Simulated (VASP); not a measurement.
All values below come from PBE GGA, VASP's PBE PAW potentials (set 64) (plane waves; VASP 6.6.1).

VASP ran on this input.

POSCAR:
```
SnS2
1.0
  3.6980392003   0.0000000000   0.0000000000
 -1.8490196002   3.2025960940   0.0000000000
  0.0000000000   0.0000000000   6.7705365267
Sn S
1 2
Cartesian
 -1.8490196002   3.2025960940   0.0000000000
 -0.0000018491   2.1350651302   1.4775572771
  1.8490214492   1.0675309638   5.2929792496
```

**KPOINTS**
```
Automatic mesh
0
Gamma
6 6 3
0 0 0
```

### INCAR
```
LREAL  =  F   # projection in real space or not
SIGMA  =  0.05   # width (eV)
IBRION  =  2   # conjugate gradients
SYSTEM  =  SnS2
GGA  =  PE
NSW  =  60   # most ionic steps
ISMEAR  =  0
ISIF  =  3   # ions, shape and volume
LASPH  =  T   # aspherical one-centre terms
LWAVE  =  F
LCHARG  =  F
PREC  =  Accurate
ENCUT  =  480
NELM  =  100   # most electronic steps
EDIFF  =  1E-6
EDIFFG  =  -0.02   # ionic stop
ALGO  =  Normal
LMAXMIX  =  4   # l cut-off of mixed one-centre charges
```

POTCAR, in this order: Sn S (PBE.64 set). Program: vasp_std.

Without a dispersion term in the relaxation, distances and binding between the weakly bound layers, chains or molecules are unreliable, and so is what depends on them.

Q: What does the run give for the energy per atom (σ→0)?

A: 
| Property | Result |
|---|---|
| energy per atom (σ→0) | -4.417 eV/atom |

OSZICAR:
```
...
DAV:   8    -0.132494149678E+02    0.54740E-02   -0.16592E-02   492   0.970E-01    0.405E-01
DAV:   9    -0.132495633024E+02   -0.14833E-03   -0.20932E-03   524   0.365E-01    0.118E-01
DAV:  10    -0.132495875413E+02   -0.24239E-04   -0.29597E-04   496   0.117E-01    0.696E-02
DAV:  11    -0.132496170570E+02   -0.29516E-04   -0.65764E-05   504   0.664E-02    0.322E-02
DAV:  12    -0.132496157529E+02    0.13042E-05   -0.30602E-06   496   0.147E-02    0.644E-03
DAV:  13    -0.132496182973E+02   -0.25445E-05   -0.32787E-06   484   0.148E-02    0.244E-03
DAV:  14    -0.132496182969E+02    0.43929E-09   -0.79817E-08   296   0.226E-03
   1 F= -.13249618E+02 E0= -.13249618E+02  d E =-.132496E+02
```

The structure comes from a computed database's SnS2 entry (P-3m1); how it stands against other phases isn't given here. It was relaxed first, which changed the volume by +10 %. The start is the result of an earlier pass.
